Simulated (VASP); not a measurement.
```
CELL_PARAMETERS angstrom
      2.13387    -3.69596     0.00000
      2.13387     3.69596     0.00000
      0.00000     0.00000     5.82244
ATOMIC_POSITIONS crystal
  Mn 0.00000 0.00000 0.50000
  Mn 0.00000 0.00000 0.00000
  Sb 0.33333 0.66667 0.25000
  Sb 0.66667 0.33333 0.75000
```
Starting moments (μB, in the order of the record's atoms Mn Mn Sb Sb): -3.4 -3.4 0.1 0.1.

Calculation: vdW-DF2, VASP's PBE PAW potentials (set 64) (plane waves; VASP). Numerical set-up: 520 eV cut-off, 9×9×6 Γ-centred mesh, tetrahedra with Blöchl corrections, potentials Mn_pv Sb.

The cores are frozen, which limits the accuracy of field gradients.

Q: Give the principal components of the electric field gradient (V/Å²) and the asymmetry η at each nucleus.

A: 
| atom | Vxx | Vyy | Vzz | η |
|---|---|---|---|---|
| Mn1 | 22.6 | 22.5 | -45.1 | 0.00 |
| Mn2 | 22.6 | 22.5 | -45.1 | 0.00 |
| Sb3 | -17.2 | -17.2 | 34.5 | 0.00 |
| Sb4 | -17.2 | -17.2 | 34.5 | 0.00 |

The compound is MnSb in the NiAs type structure. It was relaxed first, which changed the volume by +7 %.
